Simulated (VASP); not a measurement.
OSZICAR of a VASP run on RbMnF3 (space group Pm-3m):

File OSZICAR:
```
       N       E                     dE             d eps       ncg     rms          rms(c)
DAV:   1     0.397256477113E+03    0.39726E+03   -0.21343E+04  2160   0.138E+03
DAV:   2    -0.598915330487E+01   -0.40325E+03   -0.39222E+03  2686   0.402E+02
DAV:   3    -0.308001267121E+02   -0.24811E+02   -0.24694E+02  2346   0.114E+02
DAV:   4    -0.313581495306E+02   -0.55802E+00   -0.55054E+00  3226   0.162E+01
DAV:   5    -0.313654742616E+02   -0.73247E-02   -0.73141E-02  2461   0.156E+00    0.170E+01
DAV:   6    -0.291437368212E+02    0.22217E+01   -0.14174E+01  2474   0.322E+01    0.139E+01
DAV:   7    -0.291448921224E+02   -0.11553E-02   -0.10103E+00  2298   0.862E+00    0.917E+00
DAV:   8    -0.291229680967E+02    0.21924E-01   -0.12992E-01  2504   0.309E+00    0.449E+00
DAV:   9    -0.291310851357E+02   -0.81170E-02   -0.23926E-02  2298   0.169E+00    0.602E-01
DAV:  10    -0.291314585387E+02   -0.37340E-03   -0.96002E-03  2576   0.685E-01    0.146E-01
DAV:  11    -0.291317433515E+02   -0.28481E-03   -0.52049E-04  2414   0.177E-01    0.810E-02
DAV:  12    -0.291318815406E+02   -0.13819E-03   -0.16633E-04  2549   0.948E-02    0.238E-02
DAV:  13    -0.291318917207E+02   -0.10180E-04   -0.67876E-06  2365   0.223E-02    0.147E-02
DAV:  14    -0.291318921295E+02   -0.40879E-06   -0.29813E-06  2053   0.111E-02
   1 F= -.29131892E+02 E0= -.29131892E+02  d E =-.291319E+02  mag=     5.0000
       N       E                     dE             d eps       ncg     rms          rms(c)
DAV:   1    -0.300960548113E+02   -0.96416E+00   -0.19848E+01  2493   0.399E+01    0.813E+00
DAV:   2    -0.291840312741E+02    0.91202E+00   -0.31927E+00  2268   0.135E+01    0.451E+00
DAV:   3    -0.291557498615E+02    0.28281E-01   -0.24091E-01  2407   0.435E+00    0.186E+00
DAV:   4    -0.291436443360E+02    0.12106E-01   -0.25847E-02  2690   0.915E-01    0.992E-01
DAV:   5    -0.291404062526E+02    0.32381E-02   -0.89159E-03  3127   0.628E-01    0.302E-01
DAV:   6    -0.291404985986E+02   -0.92346E-04   -0.65029E-04  2605   0.223E-01    0.130E-01
DAV:   7    -0.291405424240E+02   -0.43825E-04   -0.15132E-04  2371   0.950E-02    0.358E-02
DAV:   8    -0.291405518276E+02   -0.94036E-05   -0.20197E-05  2310   0.375E-02    0.163E-02
DAV:   9    -0.291405539602E+02   -0.21326E-05   -0.25211E-06  2112   0.140E-02    0.872E-03
DAV:  10    -0.291405542099E+02   -0.24979E-06   -0.31442E-07  1193   0.499E-03
   2 F= -.29140554E+02 E0= -.29140553E+02  d E =-.866208E-02  mag=     5.0000
       N       E                     dE             d eps       ncg     rms          rms(c)
DAV:   1    -0.293292182872E+02   -0.18866E+00   -0.37703E+00  2483   0.177E+01    0.352E+00
DAV:   2    -0.291627725383E+02    0.16645E+00   -0.56304E-01  2292   0.560E+00    0.208E+00
DAV:   3    -0.291557932693E+02    0.69793E-02   -0.42405E-02  2384   0.190E+00    0.839E-01
DAV:   4    -0.291532434541E+02    0.25498E-02   -0.54363E-03  2680   0.426E-01    0.484E-01
DAV:   5    -0.291526035455E+02    0.63991E-03   -0.17363E-03  3150   0.300E-01    0.167E-01
DAV:   6    -0.291526076824E+02   -0.41369E-05   -0.11366E-04  2770   0.106E-01    0.565E-02
DAV:   7    -0.291526073328E+02    0.34954E-06   -0.31179E-05  2398   0.424E-02    0.171E-02
DAV:   8    -0.291526083889E+02   -0.10560E-05   -0.44837E-06  2282   0.184E-02    0.800E-03
DAV:   9    -0.291526081779E+02    0.21104E-06   -0.91473E-07  1236   0.901E-03
   3 F= -.29152608E+02 E0= -.29152608E+02  d E =-.207160E-01  mag=     5.0000
```

**Question.** Which electronic solver shows in the log?

**Answer.** It is blocked Davidson (ALGO = Normal, or the opening steps of other solvers). The INCAR had ALGO = Normal.

**Question.** How was spin treated?

**Answer.** Collinear spin (ISPIN = 2): the summary line carries one mag value, 5.00 μB in the cell.

**Question.** Can the final energy be trusted as converged?

**Answer.** Self-consistency was reached. It stopped with EDIFF = 1E-6, NELM = 100, NSW = 50 and EDIFFG = -0.01 after 3 ionic steps (PBEsol GGA, plane waves, VASP's PBE PAW potentials (set 64)). At this cut-off the stress carries a Pulay error, which pulls relaxed volumes low. Energy and stress use the plane-wave basis of the starting cell. The run has a spin-polarised start. The cell holds one Mn, so the order is ferromagnetic. Other spin orders were not tried in this run.

The structure comes from a computed database's RbMnF3 entry (Pm-3m); how it stands against other phases isn't given here. This run relaxes it. Symmetry was kept, so distortions that lower it aren't found. The run is one of a series of settings (EDIFFG = -0.01, IBRION = 2, ISIF = 3, NSW = 50 against the base run), some of them coarse on purpose.
